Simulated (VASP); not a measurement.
# LiAg12 in VASP: relaxation of the atoms with PBEsol

Aim: the relaxation of the atoms of LiAg12 with PBEsol.

Everything below comes from runs of VASP 6.6.1. Logs are shortened: lines on timing, memory, paths and dates and some standing lists are left out, and cuts for length are marked.

## (1) The cell of the first run

The cell holds a slab with vacuum, 13 atoms: a = 5.009 Å, b = 5.009 Å, c = 26.312 Å, α = 90.00°, β = 90.00°, γ = 60.00°.

## (2) Relaxation of the atoms, PBEsol

Contents of INCAR:

```
SYSTEM = LiAg12
  ALGO = Normal
  DIPOL = 0.5 0.5 0.475
  EDIFF = 1E-6
  EDIFFG = -0.015
  ENCUT = 520
  GGA = PS
  IBRION = 2
  IDIPOL = 3
  ISIF = 2
  ISMEAR = -1
  KPAR = 4
  LASPH = .TRUE.
  LCHARG = .FALSE.
  LDIPOL = .TRUE.
  LREAL = .FALSE.
  LWAVE = .FALSE.
  NELM = 80
  NSW = 100
  PREC = Accurate
  SIGMA = 0.1
```

Contents of KPOINTS:

```
k-points
0
G
  7 7 1
  0 0 0
```

Contents of POSCAR:

```
LiAg12
1.0
    5.0092065240      0.0000000000      0.0000000000
    2.5046032620      4.3381001026      0.0000000000
    0.0000000000      0.0000000000     26.3118668165
Ag Li
12 1
Selective dynamics
Direct
    0.0000000000      0.0000000000      0.3230481539  F F F
    0.3333333300      0.3333333300      0.3230481539  F F F
    0.6666666700      0.6666666700      0.3230481539  F F F
    0.0000000000      0.6666666700      0.4127933102  F F F
    0.3333333300      0.0000000000      0.4127933102  F F F
    0.6666666700      0.3333333300      0.4127933102  F F F
    0.0000000000      0.3333333300      0.5025384665  T T T
    0.3333333300      0.6666666700      0.5025384665  T T T
    0.6666666700      0.0000000000      0.5025384665  T T T
    0.0000000000      0.0000000000      0.5922836229  T T T
    0.3333333300      0.3333333300      0.5922836229  T T T
    0.6666666700      0.6666666700      0.5922836229  T T T
    0.3333333333      1.0000000000      0.6769518461  T T T
```

Potentials or basis: VASP PAW PBE potentials, release 64 (Ag, Li_sv).

Command:

```console
> cat potpaw_PBE.64/Ag/POTCAR potpaw_PBE.64/Li_sv/POTCAR > POTCAR
> mpirun -np 4 vasp_std > vasp.out
```

OUTCAR:

```text
SYSTEM = LiAg12
   EDIFF = 1E-6
   EDIFFG = -0.015
   ENCUT = 520
   GGA = PS
   IBRION = 2
   ISIF = 2
   ISMEAR = -1
   LASPH = .TRUE.
   LREAL = .FALSE.
   NELM = 80
   NSW = 100
   PREC = Accurate

 ion  position               nearest neighbor table
   1  0.000  0.000  0.323-   2 2.89   3 2.89   5 2.89   4 2.89   6 2.89   3 2.89   2 2.89   2 2.89
                             3 2.89
   2  0.333  0.333  0.323-   1 2.89   3 2.89   3 2.89   5 2.89   4 2.89   1 2.89   1 2.89   6 2.89
                             3 2.89
   3  0.667  0.667  0.323-   2 2.89   1 2.89   2 2.89   4 2.89   5 2.89   1 2.89   1 2.89   6 2.89
                             2 2.89
   4  0.000  0.667  0.413-   5 2.89   6 2.89   8 2.89   3 2.89   9 2.89   1 2.89   2 2.89   6 2.89
                             6 2.89   5 2.89   5 2.89   7 2.89
   5  0.333  0.000  0.413-   4 2.89   6 2.89   1 2.89   8 2.89   7 2.89   2 2.89   3 2.89   6 2.89
                             4 2.89   6 2.89   4 2.89   9 2.89
   6  0.667  0.333  0.413-   5 2.89   4 2.89   7 2.89   9 2.89   1 2.89   5 2.89   4 2.89   4 2.89
                             5 2.89   2 2.89   8 2.89   3 2.89
   7  0.000  0.333  0.503-   9 2.89   8 2.89   6 2.89   5 2.89  11 2.89  10 2.89  12 2.89   8 2.89
                             9 2.89   8 2.89   9 2.89   4 2.89
   8  0.333  0.667  0.503-   9 2.89   7 2.89   4 2.89   5 2.89  10 2.89   9 2.89   7 2.89   7 2.89
                             9 2.89   6 2.89  12 2.89  11 2.89
   9  0.667  0.000  0.503-   8 2.89   7 2.89   6 2.89   4 2.89  10 2.89  12 2.89  11 2.89   8 2.89
                             7 2.89   7 2.89   8 2.89   5 2.89
  10  0.000  0.000  0.592-  13 2.78  12 2.89  11 2.89   9 2.89   7 2.89   8 2.89  12 2.89  11 2.89
                            11 2.89  12 2.89
  11  0.333  0.333  0.592-  13 2.78  10 2.89  12 2.89  12 2.89   7 2.89   9 2.89  10 2.89  10 2.89
                             8 2.89  12 2.89
  12  0.667  0.667  0.592-  13 2.78  10 2.89  11 2.89  11 2.89   9 2.89   7 2.89  10 2.89  10 2.89
                             8 2.89  11 2.89
  13  0.333  0.000  0.677-  11 2.78  10 2.78  12 2.78

  LATTYP: Found a hexagonal cell.
 ALAT       =     5.0092065240
 C/A-ratio  =     5.2527015387

  Lattice vectors:

 A1 = (  -2.5046032620,  -4.3381001026,   0.0000000000)
 A2 = (   5.0092065240,   0.0000000000,   0.0000000000)
 A3 = (   0.0000000000,   0.0000000000,  26.3118668165)

Analysis of symmetry for initial positions (statically):
=====================================================================
 Subroutine PRICEL returns:
 Original cell was already a primitive cell.

 Routine SETGRP: Setting up the symmetry group for a
 hexagonal supercell.

 Subroutine GETGRP returns: Found  6 space group operations
 (whereof  2 operations were pure point group operations)
 out of a pool of 24 trial point group operations.

The static configuration has the point symmetry C_1h.
 The point group associated with its full space group is C_3v.

Analysis of symmetry for dynamics (positions and initial velocities):
=====================================================================
 Subroutine PRICEL returns:
 Original cell was already a primitive cell.

 Routine SETGRP: Setting up the symmetry group for a
 hexagonal supercell.

 Subroutine GETGRP returns: Found  6 space group operations
 (whereof  2 operations were pure point group operations)
 out of a pool of 24 trial point group operations.

The dynamic configuration has the point symmetry C_1h.
 The point group associated with its full space group is C_3v.

Analysis of constrained symmetry for selective dynamics:
=====================================================================
 Subroutine PRICEL returns:
 Original cell was already a primitive cell.

 Routine SETGRP: Setting up the symmetry group for a
 hexagonal supercell.

 Subroutine GETGRP returns: Found  6 space group operations
 (whereof  2 operations were pure point group operations)
 out of a pool of 24 trial point group operations.

The constrained configuration has the point symmetry C_1h.
 The point group associated with its full space group is C_3v.

 Subroutine INISYM returns: Found  6 space group operations
 (whereof  2 operations are pure point group operations),
 and found     1 'primitive' translations
[... 75 lines left out ...]
  0.142857 -0.000000  0.000000      6.000000
  0.285714 -0.000000  0.000000      6.000000
  0.428571 -0.000000  0.000000      6.000000
  0.285714  0.142857  0.000000      6.000000
  0.428571  0.142857  0.000000     12.000000
 -0.428571  0.142857  0.000000      6.000000
 -0.428571  0.285714  0.000000      6.000000
   k-points           NKPTS =      8   k-points in BZ     NKDIM =      8   number of bands    NBANDS=     81
   number of dos      NEDOS =    301   number of ions     NIONS =     13
   total plane-waves  NPLWV = 313600
   dimension x,y,z NGX =    40 NGY =   40 NGZ =  196
   dimension x,y,z NGXF=    80 NGYF=   80 NGZF=  392
   ions per type =              12   1
   NGX,Y,Z   is equivalent  to a cutoff of  13.28, 13.28, 12.38 a.u.
   NGXF,Y,Z  is equivalent  to a cutoff of  26.55, 26.55, 24.77 a.u.
 SYSTEM =  LiAg12
   PREC   = accura    normal or accurate (medium, high low for compatibility)
   ISTART =      0    job   : 0-new  1-cont  2-samecut
   ICHARG =      2    charge: 1-file 2-atom 10-const
   ISPIN  =      1    spin polarized calculation?
   LNONCOLLINEAR =      F non collinear calculations
   LSORBIT =      F    spin-orbit coupling
   LASPH  =      T    aspherical Exc in radial PAW
   ENCUT  =  520.0 eV  38.22 Ry    6.18 a.u.   9.31  9.31 48.92*2*pi/ulx,y,z
   NELM   =     80;   NELMIN=  2; NELMDL= -5     # of ELM steps
   EDIFF  = 0.1E-05   stopping-criterion for ELM
   LREAL  =      F    real-space projection
   EDIFFG = -.1E-01   stopping-criterion for IOM
   NSW    =    100    number of steps for IOM
   IBRION =      2    ionic relax: 0-MD 1-quasi-New 2-CG
   NFREE  =      1    steps in history (QN), initial steepest desc. (CG)
   ISIF   =      2    stress and relaxation
   ISYM   =      2    0-nonsym 1-usesym 2-fastsym
   POTIM  = 0.5000    time-step for ionic-motion
   TEBEG  =    0.0;   TEEND  =   0.0 temperature during run
   PSTRESS=    0.0 pullay stress
   NELECT =     135.0000    total number of electrons
   NUPDOWN=      -1.0000    fix difference up-down
   EMIN   =  10.00;   EMAX   =-10.00  energy-range for DOS
   EFERMI =   0.00;   METHOD = LEGACY
   ISMEAR =    -1;   SIGMA  =   0.10  broadening in eV -4-tet -1-fermi 0-gaus
   EFERMI_NEDOS =   21; number of points for ismear=-14 and -15
   IALGO  =     38    algorithm
   IMIX   =      4    mixing-type and parameters
     AMIX     =   0.40;   BMIX     =  1.00
     AMIX_MAG =   1.60;   BMIX_MAG =  1.00
  volume/ion in A,a.u.               =      43.98       296.81
  Fermi-wavevector in a.u.,A,eV,Ry     =   1.011842  1.912104 13.929974  1.023824
  Thomas-Fermi vector in A             =   2.144916
   LORBIT       =      0    0 simple, 1 ext, 2 COOP (PROOUT), +10 PAW based schemes
   GGA     = PS    functional components
   LHFCALC =     F    Hartree Fock is set to
   AEXX    =    0.0000 exact exchange contribution
   IVDW    =     0    specifies the selected vdW correction
   LEPSILON=     F    determine dielectric tensor
   LRPA    =     F    only Hartree local field effects (RPA)
 conjugate gradient relaxation of ions
 non-spin polarized calculation
  energy-cutoff  :      520.00
  volume of cell :      571.77
 maximum number of plane-waves:     15469
 NGX is ok and might be reduce to    40
   NGX = 19   NGY = 19   NGZ = 97

 dipolmoment           0.000000      0.000000      0.293097 electrons x Angstroem

--------------------------------------- Ionic step        1  -------------------------------------------

 number of electron     134.9999994 magnetization

 Free energy of the ion-electron system (eV)
  ---------------------------------------------------
  ext. energy  EPLUGINS =         0.00000000
  ---------------------------------------------------
  free energy    TOTEN  =       -39.32296857 eV

  energy without entropy =      -39.16029207  energy(sigma->0) =      -39.24163032

------------------------ aborting loop because EDIFF is reached ----------------------------------------

  FORCE on cell =-STRESS in cart. coord.  units (eV):
  Direction    XX          YY          ZZ          XY          YZ          ZX
  --------------------------------------------------------------------------------------
  -------------------------------------------------------------------------------------
  Total       -7.7192790     -7.7192790     -4.1928355      0.0000000      0.0000000      0.0000000
  in kB      -21.6305296    -21.6305296    -11.7489277      0.0000000      0.0000000      0.0000000
  external PRESSURE =     -18.3366623 kB  Pullay stress =       0.0000000 kB
[... 122 lines left out ...]
  FREE ENERGIE OF THE ION-ELECTRON SYSTEM (eV)
  ---------------------------------------------------
  free  energy   TOTEN  =       -39.3586117487 eV

  energy  without entropy=      -39.1981097585  energy(sigma->0) =      -39.27836075

[... ionic steps 4 to 10 ...]

--------------------------------------- Ionic step       11  -------------------------------------------

 number of electron     134.9999996 magnetization

------------------------ aborting loop because EDIFF is reached ----------------------------------------
[... 89 lines left out ...]
--------------------------------------- Ionic step       13  -------------------------------------------

 number of electron     134.9999997 magnetization

 dipolmoment           0.000000      0.000000     -0.290688 electrons x Angstroem

 Free energy of the ion-electron system (eV)
  ---------------------------------------------------
  ext. energy  EPLUGINS =         0.00000000
  ---------------------------------------------------
  free energy    TOTEN  =       -39.39949231 eV

  energy without entropy =      -39.23721651  energy(sigma->0) =      -39.31835441

 E-fermi :   0.9241     XC(G=0):  -5.3468

 val. band max:        0.9007169307   @ k =   0.4286   0.1429   0.0000
 cond. band min:       0.9965526722   @ k =   0.4286  -0.0000   0.0000
 fundamental gap:      0.0958357416
 Fermi energy:         0.9240971806

 k-point     1 :       0.0000    0.0000    0.0000
  band No.  band energies     occupation
      1     -46.1132      2.00000
      2      -6.6219      2.00000
      3      -5.6890      2.00000
      4      -5.4165      2.00000
      5      -5.1746      2.00000
      6      -4.7472      2.00000
[... 645 lines left out ...]
     78       5.4032      0.00000
     79       5.7011      0.00000
 [bands above 79 left out]

------------------------ aborting loop because EDIFF is reached ----------------------------------------

 vacuum level on the upper side and lower side of the slab       (xc-potential included)        -1.199         1.167

  FORCE on cell =-STRESS in cart. coord.  units (eV):
  Direction    XX          YY          ZZ          XY          YZ          ZX
  --------------------------------------------------------------------------------------
  -------------------------------------------------------------------------------------
  Total       -6.4022898     -6.4022898     -1.3572212      0.0000000      0.0000000     -0.0000000
  in kB      -17.9401365    -17.9401365     -3.8031291      0.0000000      0.0000000     -0.0000000
  external PRESSURE =     -13.2278007 kB  Pullay stress =       0.0000000 kB
[... 28 lines left out ...]
  FREE ENERGIE OF THE ION-ELECTRON SYSTEM (eV)
  ---------------------------------------------------
  free  energy   TOTEN  =       -39.3994923099 eV

  energy  without entropy=      -39.2372165068  energy(sigma->0) =      -39.31835441

 reached required accuracy - stopping structural energy minimisation

 vacuum level on the upper side and lower side of the slab         3.062         5.478
```

It took 32 min on 4 MPI ranks of Intel Xeon Platinum 8488C (Sapphire Rapids), shared host; peak memory 0.89 GiB.

Results:

```yaml
Free_energy: -39.3995 eV
Energy_gained_by_relaxing: 5.9 meV/atom
Ionic_steps: 13
Band_gap_on_the_k_mesh: zero (an odd number of electrons rules out a gap without spin polarisation)
```

The path:
| step | energy change (eV) | largest force on free atoms (eV/Å) | pressure (GPa) |
| --- | --- | --- | --- |
| 1 | 0.0000 | 0.4602 | -1.83 |
| 2 | -0.0111 | 0.4216 | -1.83 |
| 3 | -0.0356 | 0.2898 | -1.81 |
| 4 | -0.0406 | 0.2504 | -1.72 |
| 5 | -0.0462 | 0.1641 | -1.76 |
| 6 | -0.0579 | 0.1240 | -1.70 |
| 7 | -0.0643 | 0.0979 | -1.59 |
| 8 | -0.0691 | 0.0774 | -1.53 |
| 9 | -0.0745 | 0.0507 | -1.40 |
| 10 | -0.0748 | 0.0542 | -1.36 |
| 11 | -0.0764 | 0.0180 | -1.33 |
| 12 | -0.0764 | 0.0155 | -1.33 |
| 13 | -0.0765 | 0.0080 | -1.32 |

Final structure:
```xyz
13
Lattice="5.0092 0.0000 0.0000 2.5046 4.3381 0.0000 0.0000 0.0000 26.3119" Properties=species:S:1:pos:R:3 pbc="T T T"
Ag    0.0000    0.0000    8.5000
Ag    2.5046    1.4460    8.5000
Ag    5.0092    2.8921    8.5000
Ag    1.6697    2.8921   10.8614
Ag    1.6697    0.0000   10.8614
Ag    4.1743    1.4460   10.8614
Ag    0.8366    1.4431   13.1708
Ag    3.3412    2.8950   13.1708
Ag    3.3361    0.0000   13.1708
Ag    4.9776    0.0000   15.5047
Ag    2.5204    1.4734   15.5047
Ag    5.0250    2.8647   15.5047
Li    1.6697    0.0000   17.4950
```

Caveat: the cutoff is under 1.25 times the usual one of these potentials, so pressure, stress and relaxed cells hold a basis-set (Pulay) error; the PAW data sets were made with another functional, which shifts forces and pressure a little.

The gap in the log of VASP goes by the Fermi energy; the results here count the filled bands.